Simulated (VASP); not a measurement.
# LaHg (Pm-3m) in VASP: single point with PBEsol

Aim: the single point of LaHg with PBEsol.

All numbers are computed with VASP 6.6.1; they aren't measurements. Logs are shortened: lines on timing, memory, paths and dates and some standing lists are left out, and cuts for length are marked.

## 1. The cell of the first run

The structure is cubic, space group Pm-3m (No. 221). The conventional cell has a = 3.968 Å, b = 3.968 Å, c = 3.968 Å, α = 90.00°, β = 90.00°, γ = 90.00°. Hg (site symmetry m-3m) has 8 La at 3.44 Å and 6 Hg at 3.97 Å within 4.5 Å. La (site symmetry m-3m) has 8 Hg at 3.44 Å and 6 La at 3.97 Å within 4.5 Å.

## 2. Single point, PBEsol

Input file INCAR:

```
  ALGO = Normal
  EDIFF = 1E-6
  ENCUT = 500
  GGA = PS
  GGA_COMPAT = False
  ISIF = 2
  ISMEAR = -1
  LASPH = True
  LCHARG = True
  LELF = True
  LMAXMIX = 6
  LREAL = False
  LVHAR = True
  LWAVE = False
  NBANDS = 18
  NELM = 200
  PREC = Accurate
  SIGMA = 0.0789
```

Input file KPOINTS:

```
k-points
0
Gamma
  9 9 9
```

Input file POSCAR:

```
LaHg
1.0
    3.9680720000      0.0000000000      0.0000000000
    0.0000000000      3.9680720000      0.0000000000
    0.0000000000      0.0000000000      3.9680720000
Hg La
1 1
Direct
    0.0000000000      0.0000000000      0.0000000000
    0.5000000000      0.5000000000      0.5000000000
```

Potentials or basis: VASP PAW PBE potentials, release 64 (Hg, La).

Run with:

```bash
$ cat potpaw_PBE.64/Hg/POTCAR potpaw_PBE.64/La/POTCAR > POTCAR
$ mpirun -np 1 vasp_std > vasp.out
```

OUTCAR:

```text
EDIFF = 1E-6
   ENCUT = 500
   GGA = PS
   ISIF = 2
   ISMEAR = -1
   LASPH = True
   LREAL = False
   NELM = 200
   PREC = Accurate

 ion  position               nearest neighbor table
   1  0.000  0.000  0.000-   2 3.44   2 3.44   2 3.44   2 3.44   2 3.44   2 3.44   2 3.44   2 3.44

   2  0.500  0.500  0.500-   1 3.44   1 3.44   1 3.44   1 3.44   1 3.44   1 3.44   1 3.44   1 3.44

  LATTYP: Found a simple cubic cell.
 ALAT       =     3.9680720000

  Lattice vectors:

 A1 = (   3.9680720000,   0.0000000000,   0.0000000000)
 A2 = (   0.0000000000,   3.9680720000,   0.0000000000)
 A3 = (   0.0000000000,   0.0000000000,   3.9680720000)

Analysis of symmetry for initial positions (statically):
=====================================================================
 Subroutine PRICEL returns:
 Original cell was already a primitive cell.

 Routine SETGRP: Setting up the symmetry group for a
 simple cubic supercell.

 Subroutine GETGRP returns: Found 48 space group operations
 (whereof 48 operations were pure point group operations)
 out of a pool of 48 trial point group operations.

The static configuration has the point symmetry O_h .

Analysis of symmetry for dynamics (positions and initial velocities):
=====================================================================
 Subroutine PRICEL returns:
 Original cell was already a primitive cell.

 Routine SETGRP: Setting up the symmetry group for a
 simple cubic supercell.

 Subroutine GETGRP returns: Found 48 space group operations
 (whereof 48 operations were pure point group operations)
 out of a pool of 48 trial point group operations.

The dynamic configuration has the point symmetry O_h .

 Subroutine INISYM returns: Found 48 space group operations
 (whereof 48 operations are pure point group operations),
 and found     1 'primitive' translations

----------------------------------------------------------------------------------------

                                     Primitive cell

  volume of cell :      62.4797

  direct lattice vectors                    reciprocal lattice vectors
     3.968072000  0.000000000  0.000000000     0.252011556  0.000000000  0.000000000
     0.000000000  3.968072000  0.000000000     0.000000000  0.252011556  0.000000000
     0.000000000  0.000000000  3.968072000     0.000000000  0.000000000  0.252011556

  length of vectors
     3.968072000  3.968072000  3.968072000     0.252011556  0.252011556  0.252011556

  position of ions in fractional coordinates (direct lattice)
     0.000000000  0.000000000  0.000000000
     0.500000000  0.500000000  0.500000000

  ion indices of the primitive-cell ions
   primitive index   ion index
                 1           1
                 2           2

----------------------------------------------------------------------------------------

 KPOINTS: k-points

Automatic generation of k-mesh.
 Grid dimensions read from file:
 generate k-points for:    9    9    9

 Generating k-lattice:

  Cartesian coordinates                     Fractional coordinates (reciprocal lattice)
     0.028001284  0.000000000  0.000000000     0.111111111  0.000000000  0.000000000
     0.000000000  0.028001284  0.000000000     0.000000000  0.111111111  0.000000000
     0.000000000  0.000000000  0.028001284     0.000000000  0.000000000  0.111111111

  Length of vectors
     0.028001284  0.028001284  0.028001284

  Shift w.r.t. Gamma in fractional coordinates (k-lattice)
     0.000000000  0.000000000  0.000000000

 Subroutine IBZKPT returns following result:
 ===========================================

 Found     35 irreducible k-points:

 Following reciprocal coordinates:
            Coordinates               Weight
  0.000000  0.000000  0.000000      1.000000
  0.111111  0.000000  0.000000      6.000000
  0.222222  0.000000  0.000000      6.000000
  0.333333  0.000000  0.000000      6.000000
  0.444444  0.000000  0.000000      6.000000
  0.111111  0.111111  0.000000     12.000000
[... 16 lines left out ...]
  0.333333  0.333333  0.111111     24.000000
  0.444444  0.333333  0.111111     48.000000
 [... further k-points ...]
   k-points           NKPTS =     35   k-points in BZ     NKDIM =     35   number of bands    NBANDS=     18
   number of dos      NEDOS =    301   number of ions     NIONS =      2
   total plane-waves  NPLWV =  27000
   dimension x,y,z NGX =    30 NGY =   30 NGZ =   30
   dimension x,y,z NGXF=    60 NGYF=   60 NGZF=   60
   ions per type =               1   1
   NGX,Y,Z   is equivalent  to a cutoff of  12.57, 12.57, 12.57 a.u.
   NGXF,Y,Z  is equivalent  to a cutoff of  25.14, 25.14, 25.14 a.u.
 SYSTEM =  unknown system
   PREC   = accura    normal or accurate (medium, high low for compatibility)
   ISTART =      0    job   : 0-new  1-cont  2-samecut
   ICHARG =      2    charge: 1-file 2-atom 10-const
   ISPIN  =      1    spin polarized calculation?
   LNONCOLLINEAR =      F non collinear calculations
   LSORBIT =      F    spin-orbit coupling
   LASPH  =      T    aspherical Exc in radial PAW
   ENCUT  =  500.0 eV  36.75 Ry    6.06 a.u.   7.23  7.23  7.23*2*pi/ulx,y,z
   NELM   =    200;   NELMIN=  2; NELMDL= -5     # of ELM steps
   EDIFF  = 0.1E-05   stopping-criterion for ELM
   LREAL  =      F    real-space projection
   EDIFFG = 0.1E-04   stopping-criterion for IOM
   NSW    =      0    number of steps for IOM
   IBRION =     -1    ionic relax: 0-MD 1-quasi-New 2-CG
   NFREE  =      0    steps in history (QN), initial steepest desc. (CG)
   ISIF   =      2    stress and relaxation
   ISYM   =      2    0-nonsym 1-usesym 2-fastsym
   POTIM  = 0.5000    time-step for ionic-motion
   TEBEG  =    0.0;   TEEND  =   0.0 temperature during run
   PSTRESS=    0.0 pullay stress
   NELECT =      23.0000    total number of electrons
   NUPDOWN=      -1.0000    fix difference up-down
   EMIN   =  10.00;   EMAX   =-10.00  energy-range for DOS
   EFERMI =   0.00;   METHOD = LEGACY
   ISMEAR =    -1;   SIGMA  =   0.08  broadening in eV -4-tet -1-fermi 0-gaus
   EFERMI_NEDOS =   21; number of points for ismear=-14 and -15
   IALGO  =     38    algorithm
   IMIX   =      4    mixing-type and parameters
     AMIX     =   0.40;   BMIX     =  1.00
     AMIX_MAG =   1.60;   BMIX_MAG =  1.00
  volume/ion in A,a.u.               =      31.24       210.82
  Fermi-wavevector in a.u.,A,eV,Ry     =   1.173288  2.217193 18.729839  1.376604
  Thomas-Fermi vector in A             =   2.309703
   LORBIT       =      0    0 simple, 1 ext, 2 COOP (PROOUT), +10 PAW based schemes
   GGA     = PS    functional components
   LHFCALC =     F    Hartree Fock is set to
   AEXX    =    0.0000 exact exchange contribution
   IVDW    =     0    specifies the selected vdW correction
   LEPSILON=     F    determine dielectric tensor
   LRPA    =     F    only Hartree local field effects (RPA)
 non-spin polarized calculation
  energy-cutoff  :      500.00
  volume of cell :       62.48
 maximum number of plane-waves:      1604
 NGX is ok and might be reduce to    30
   NGX = 15   NGY = 15   NGZ = 15

 number of electron      23.0000002 magnetization

 Free energy of the ion-electron system (eV)
  ---------------------------------------------------
  ext. energy  EPLUGINS =         0.00000000
  ---------------------------------------------------
  free energy    TOTEN  =        -6.94341877 eV

  energy without entropy =       -6.88361009  energy(sigma->0) =       -6.91351443

 E-fermi :   5.7545     XC(G=0): -10.0850

 val. band max:        5.7386362164   @ k =   0.1111   0.0000   0.0000
 cond. band min:       5.7888419130   @ k =   0.2222   0.1111   0.0000
 fundamental gap:      0.0502056966
 Fermi energy:         5.7544726510

 k-point     1 :       0.0000    0.0000    0.0000
  band No.  band energies     occupation
      1     -27.5020      2.00000
      2     -10.9486      2.00000
      3     -10.9486      2.00000
      4     -10.9486      2.00000
      5      -1.5210      2.00000
      6      -1.5210      2.00000
[... 10 lines left out ...]
     17       7.2106      0.00000
     18       7.2106      0.00000

 k-point     2 :       0.1111    0.0000    0.0000
  band No.  band energies     occupation
      1     -27.4980      2.00000
      2     -11.0131      2.00000
      3     -10.9446      2.00000
      4     -10.9446      2.00000
      5      -1.5103      2.00000
      6      -1.4750      2.00000
[... 10 lines left out ...]
     17       7.2211      0.00000
     18       7.2212      0.00000

 k-point     3 :       0.2222    0.0000    0.0000
  band No.  band energies     occupation
      1     -27.4877      2.00000
      2     -11.1712      2.00000
      3     -10.9344      2.00000
      4     -10.9344      2.00000
      5      -1.4832      2.00000
      6      -1.3621      2.00000
[... 10 lines left out ...]
     17       7.2499      0.00000
     18       7.2509      0.00000

 k-point     4 :       0.3333    0.0000    0.0000
  band No.  band energies     occupation
      1     -27.4760      2.00000
      2     -11.3427      2.00000
      3     -10.9227      2.00000
      4     -10.9227      2.00000
      5      -1.4519      2.00000
      6      -1.2386      2.00000
[... 10 lines left out ...]
     17       7.2830      0.00000
     18       7.2837      0.00000

 k-point     5 :       0.4444    0.0000    0.0000
  band No.  band energies     occupation
      1     -27.4683      2.00000
      2     -11.4504      2.00000
      3     -10.9151      2.00000
      4     -10.9151      2.00000
      5      -1.4312      2.00000
      6      -1.2082      2.00000
[... 10 lines left out ...]
     17       7.3031      0.00000
     18       7.3493      0.00000

 k-point     6 :       0.1111    0.1111    0.0000
  band No.  band energies     occupation
      1     -27.4940      2.00000
      2     -11.0164      2.00000
      3     -10.9996      2.00000
      4     -10.9403      2.00000
      5      -1.4843      2.00000
      6      -1.4467      2.00000
[... 307 lines left out ...]
 k-point    21 :       0.3333    0.2222    0.1111
  band No.  band energies     occupation
      1     -27.4587      2.00000
      2     -11.2986      2.00000
      3     -11.1136      2.00000
      4     -10.9584      2.00000
      5      -1.3552      2.00000
      6      -1.3270      2.00000
[... 10 lines left out ...]
     17       7.3218      0.00000
     18       7.3835      0.00000

 k-point    22 :       0.4444    0.2222    0.1111
  band No.  band energies     occupation
      1     -27.4513      2.00000
      2     -11.3989      2.00000
      3     -11.1001      2.00000
      4     -10.9478      2.00000
      5      -1.3657      2.00000
      6      -1.3421      2.00000
[... 10 lines left out ...]
     17       7.3553      0.00000
     18       7.3800      0.00000

 k-point    23 :       0.3333    0.3333    0.1111
  band No.  band energies     occupation
      1     -27.4476      2.00000
      2     -11.2807      2.00000
      3     -11.2565      2.00000
      4     -10.9409      2.00000
      5      -1.3896      2.00000
      6      -1.3383      2.00000
[... 10 lines left out ...]
     17       7.3604      0.00000
     18       7.4477      0.00000

 k-point    24 :       0.4444    0.3333    0.1111
  band No.  band energies     occupation
      1     -27.4404      2.00000
      2     -11.3662      2.00000
      3     -11.2495      2.00000
      4     -10.9294      2.00000
      5      -1.4272      2.00000
      6      -1.3459      2.00000
[... 10 lines left out ...]
     17       7.3969      0.00000
     18       7.4441      0.00000

 [... further k-points ...]
[... 5 lines left out ...]
  --------------------------------------------------------------------------------------
  -------------------------------------------------------------------------------------
  Total       -1.7748023     -1.7748023     -1.7748023      0.0000000     -0.0000000      0.0000000
  in kB      -45.5115827    -45.5115827    -45.5115827      0.0000000     -0.0000000      0.0000000
  external PRESSURE =     -45.5115827 kB  Pullay stress =       0.0000000 kB

 VOLUME and BASIS-vectors are now :
 -----------------------------------------------------------------------------
  energy-cutoff  :      500.00
  volume of cell :       62.48
      direct lattice vectors                 reciprocal lattice vectors
     3.968072000  0.000000000  0.000000000     0.252011556  0.000000000  0.000000000
     0.000000000  3.968072000  0.000000000     0.000000000  0.252011556  0.000000000
     0.000000000  0.000000000  3.968072000     0.000000000  0.000000000  0.252011556

 POSITION                                       TOTAL-FORCE (eV/Angst)
 -----------------------------------------------------------------------------------
      0.00000      0.00000      0.00000         0.000000      0.000000      0.000000
      1.98404      1.98404      1.98404         0.000000      0.000000      0.000000
 -----------------------------------------------------------------------------------
    total drift:                                0.000000     -0.000000     -0.000000

  FREE ENERGIE OF THE ION-ELECTRON SYSTEM (eV)
  ---------------------------------------------------
  free  energy   TOTEN  =        -6.9434187706 eV

  energy  without entropy=       -6.8836100941  energy(sigma->0) =       -6.91351443
```

It took 30 s on 1 thread of Intel Xeon (Emerald Rapids), shared host; peak memory 0.21 GiB.

What came out:

- Free energy: -6.9434 eV
- Pressure: -4.6 GPa
- Band gap on the k mesh: zero (an odd number of electrons rules out a gap without spin polarisation)

Levels at points of the mesh, in eV from the Fermi level:
```
           k point  band 9  band 10  band 11  band 12  band 13  band 14
(0.00, 0.00, 0.00)   -6.94    -6.71    -0.04    -0.04     1.35     1.35
```

Caveat: the cell stands under tension; the PAW data sets were made with another functional, which shifts forces and pressure a little; spin-orbit coupling is left out, which moves the levels of the heavy elements.

The gap in the log of VASP goes by the Fermi energy; the results here count the filled bands.